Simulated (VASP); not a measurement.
A run of VASP 6.6.1 is set up as follows.

File POSCAR:

```
CsCoF3
1.0
    4.2288645900      0.0000000000      0.0000000000
    0.0000000000      4.2288645900      0.0000000000
    0.0000000000      0.0000000000      4.2288645900
Cs Co F
1 1 3
Direct
    0.0000000000      0.0000000000      0.0000000000
    0.5000000000      0.5000000000      0.5000000000
    0.5000000000      0.5000000000      0.0000000000
    0.0000000000      0.5000000000      0.5000000000
    0.5000000000      0.0000000000      0.5000000000
```

The input INCAR.step1:

```
PREC     = Accurate       # precision mode
ENCUT    = 520            # plane-wave cutoff, eV
ISMEAR   = -1             # smearing method
SIGMA    = 0.1            # smearing width, eV
LREAL    = F              # projectors in reciprocal space
LASPH    = T              # aspherical terms in the spheres
NELM     = 100            # most SCF steps
NBANDS   = 28             # bands
GGA      = PE             # functional
ALGO     = Normal         # electronic algorithm
EDIFF    = 1E-4           # SCF threshold, eV
LWAVE    = T              # write WAVECAR
LCHARG   = F              # write CHGCAR
```

INCAR.step2

```
PREC     = Accurate       # precision mode
ENCUT    = 520            # plane-wave cutoff, eV
EDIFF    = 1E-7           # SCF threshold, eV
ISMEAR   = -1             # smearing method
SIGMA    = 0.1            # smearing width, eV
LREAL    = F              # projectors in reciprocal space
LASPH    = T              # aspherical terms in the spheres
NELM     = 100            # most SCF steps
ALGO     = Normal         # electronic algorithm
ISIF     = 2              # what is computed and relaxed
LWAVE    = F              # write WAVECAR
LCHARG   = T              # write CHGCAR
METAGGA  = R2SCAN         # meta-GGA
LMIXTAU  = T            
LELF     = T              # ELF
LVHAR    = T            
NBANDS   = 28             # bands
ISTART   = 1
```

File KPOINTS:

```
Automatic mesh
0
Gamma
  4 4 4
```

Potentials or basis: VASP PAW PBE potentials, release 64 (Cs_sv, Co, F).

Run with:

```bash
$ cat potpaw_PBE.64/Cs_sv/POTCAR potpaw_PBE.64/Co/POTCAR potpaw_PBE.64/F/POTCAR > POTCAR
$ cp INCAR.step1 INCAR
$ mpirun -np 1 vasp_std > vasp.out
$ cp INCAR.step2 INCAR
$ mpirun -np 1 vasp_std > vasp.out
```

Estimate the band gap on the k mesh.

none (metal or under the smearing width).

What does it give for the pressure?

-5.4 GPa.

Caveat: the k mesh is coarse (spacing up to 0.37 Å⁻¹), so the values aren't converged; the PAW data sets were made with another functional, which shifts forces and pressure a little; an odd number of electrons without spin polarisation forces a metal; a magnetic or distorted state may lie lower; the run has no spin polarisation; semilocal functionals often make such compounds metallic where correlation or magnetic order opens a gap, which also shifts bond lengths. Spin polarisation is off, so any magnetic state and its effect on volume and gap are missing.

Timing: the r2SCAN single point behind this (5 atoms in its input) needed 28 s of wall time on one MPI rank of Intel Xeon 6975P-C (Granite Rapids). The host was shared with other jobs.
